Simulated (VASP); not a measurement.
VASP runs on ErN (space group Fm-3m) share one base input (PBE GGA, plane waves, VASP's PBE PAW potentials (set 64)) and change the settings named in each case.

### POSCAR
```
ErN
1
    0.0000000000     2.4088000000     2.4088000000
    2.4088000000     0.0000000000     2.4088000000
    2.4088000000     2.4088000000     0.0000000000
Er N
1 1
Direct
  0.0000000000   0.0000000000   0.0000000000
  0.5000000000   0.5000000000   0.5000000000
```

KPOINTS:
```
Automatic mesh
0
Gamma
9 9 9
0 0 0
```

### INCAR
```
SYSTEM = ErN
PREC = Accurate; ENCUT = 520; LREAL = .FALSE.
LASPH = .TRUE.
EDIFF = 1E-6; NELM = 100; ALGO = Normal
LMAXMIX = 6
ISMEAR = 0; SIGMA = 0.05
GGA = PE
ISIF = 2
LWAVE = .FALSE.; LCHARG = .FALSE.
```

POTCAR, in this order: Er_3 N (PBE.64 set). Program: vasp_std.

```json
[
 {"change": "base run", "E(σ→0) (eV/atom)": "-8.1984", "pressure (GPa)": "2.91", "plane waves": "766"},
 {"change": "ENCUT = 375", "E(σ→0) (eV/atom)": "-8.1981", "pressure (GPa)": "-1.41", "plane waves": "479"},
 {"change": "ENCUT = 425", "E(σ→0) (eV/atom)": "…", "pressure (GPa)": "…", "plane waves": "568"},
 {"change": "ENCUT = 575", "E(σ→0) (eV/atom)": "-8.1987", "pressure (GPa)": "2.85", "plane waves": "895"},
 {"change": "ENCUT = 600", "E(σ→0) (eV/atom)": "-8.1991", "pressure (GPa)": "2.82", "plane waves": "944"},
 {"change": "ENCUT = 625", "E(σ→0) (eV/atom)": "-8.1996", "pressure (GPa)": "2.79", "plane waves": "1003"},
 {"change": "ENCUT = 700", "E(σ→0) (eV/atom)": "-8.2007", "pressure (GPa)": "2.81", "plane waves": "1243"},
 {"change": "ENCUT = 800", "E(σ→0) (eV/atom)": "-8.2015", "pressure (GPa)": "2.93", "plane waves": "1459"}
]
```

Question: Fill in the missing entries.

Answer: 
- ENCUT = 425, E(σ→0) (eV/atom): -8.1998
- ENCUT = 425, pressure (GPa): 1.57

The 4f electrons are frozen in the core of the lanthanide potential, so 4f levels, which can set the real gap, and their magnetism are missing.

Left out are runs that ran out of time, are held back, or changed the cell or the kind of run, fixed moments of cells without a moment, rows past the twelfth, gaps on odd meshes, pressures of charged cells and columns that move by less than the noise.

The structure comes from a computed database's ErN entry (Fm-3m); how it stands against other phases isn't given here. The cell was not relaxed at this level.
